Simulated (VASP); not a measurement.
# Settings for SOF₂: NMR shieldings

SOF₂, molecule in box, 4 atoms in the cell. PBE, GIPAW shieldings; PAW potentials O, S, F (PBE set). VASP 6.6.1.

Wanted: isotropic shielding within 1 ppm; span within 2 ppm.

Isolated molecule: yes.

POSCAR:
```
SOF2
1.0
   10.0600000000      0.0000000000      0.0000000000
    0.0000000000      9.2500000000      0.0000000000
    0.0000000000      0.0000000000     10.2800000000
O S F
1 1 2
Direct
    0.6022266402      0.4877621611      0.3890612840
    0.4945029861      0.4344864854      0.4641682918
    0.3977733598      0.5675027070      0.4881079767
    0.5436680000      0.4324972930      0.6109387160
```

The series start from ENCUT (eV): 600; Vacuum around the molecule (Å): 8; EDIFF (eV): 1e-8; PREC: Accurate; Projectors: LREAL = F, NLSPLINE = T; LNMR_SYM_RED: yes; ALGO: Normal. Each series keeps the choices made before it, and each single choice may use up half of a tolerance.

## ENCUT (eV)

| ENCUT (eV) | Isotropic shielding, largest deviation (ppm) | Span, largest deviation (ppm) | Time (s) |
|---|---|---|---|
| 400 | 1.0 | 7.5 | 75 |
| 500 | 2.9 | 0.7 | 131 |
| 600 | 1.3 | 0.7 | 180 |
| 700 | 0.4 | 0.3 | 251 |
| 800 | 0.1 | 0.1 | 298 |
| 1000 (reference) | 0.0 | 0.0 | 437 |

Chosen: 700, the loosest value from which every tighter one stays within half of the tolerance.

## Vacuum around the molecule (Å)

| Vacuum around the molecule (Å) | Isotropic shielding, largest deviation (ppm) | Span, largest deviation (ppm) |
|---|---|---|
| 6 | 1.9 | 5.8 |
| 8 | 0.4 | 0.8 |
| 10 | 0.1 | 0.2 |
| 12 (reference) | 0.0 | 0.0 |

Chosen: 8.

## EDIFF (eV)

| EDIFF (eV) | Isotropic shielding, largest deviation (ppm) | Span, largest deviation (ppm) |
|---|---|---|
| 0.0001 | 0.7 | 2.6 |
| 1e-5 | 0.5 | 1.6 |
| 1e-6 | 0.3 | 0.8 |
| 1e-7 | 0.1 | 0.1 |
| 1e-8 | 0.0 | 0.0 |
| 1e-9 (reference) | 0.0 | 0.0 |

Chosen: 1e-6.

## PREC

| PREC | Isotropic shielding, largest deviation (ppm) | Span, largest deviation (ppm) | Time (s) |
|---|---|---|---|
| Accurate | 0.0 | 0.0 | 162 |
| Normal | 0.0 | 0.0 | 92 |

Chosen: Normal, the fastest of those that stay within half of the tolerance.

## Projectors

| Projectors | Isotropic shielding, largest deviation (ppm) | Span, largest deviation (ppm) | Time (s) |
|---|---|---|---|
| LREAL = F, NLSPLINE = T | 0.0 | 0.0 | 92 |
| LREAL = Auto | 0.0 | 0.0 | 72 |
| LREAL = F, NLSPLINE = F | 0.0 | 0.0 | 82 |

Chosen: LREAL = F, NLSPLINE = T; no other choice that stays within half of the tolerance saves 30 % of the time.

## LNMR_SYM_RED

| LNMR_SYM_RED | Isotropic shielding, largest deviation (ppm) | Span, largest deviation (ppm) | Time (s) |
|---|---|---|---|
| yes | 0.0 | 0.0 | 92 |
| no | 0.0 | 0.0 | 92 |

Chosen: yes.

## ALGO

| ALGO | Isotropic shielding, largest deviation (ppm) | Span, largest deviation (ppm) | Time (s) |
|---|---|---|---|
| Normal | 0.0 | 0.0 | 92 |
| Fast | 0.0 | 0.1 | 96 |
| All | 0.0 | 0.0 | 96 |

Chosen: Normal.

A joint check of all choices isn't shown.

## The input

INCAR:
```
  GGA = PE
  PREC = Normal
  ENCUT = 700
  EDIFF = 1E-6
  LREAL = F
  LASPH = T
  ALGO = Normal
  NELM = 120
  LWAVE = F
  LCHARG = F
  LCHIMAG = T
  LNMR_SYM_RED = T
  NLSPLINE = T
  ISMEAR = 0
  SIGMA = 0.01
```

KPOINTS:
```
k-points
0
Gamma
  1 1 1
```

Commands:
```
cat potpaw_PBE.64/O/POTCAR potpaw_PBE.64/S/POTCAR potpaw_PBE.64/F/POTCAR > POTCAR
mpirun -np 4 vasp_std > vasp.out
```

The chosen input took VASP 6.6.1 92 s on 4 cores (Intel Xeon 6975P-C (Granite Rapids)), a shared host.

## An input that fails: smearing far too wide

It runs to its end, but against the unchanged starting input it is off by 3.9 ppm in the isotropic shielding, 4.2 ppm in the span.

Changes against the starting input:
```
- ISMEAR = 0
- SIGMA = 0.01
+ ISMEAR = 1
+ SIGMA = 1.0
```
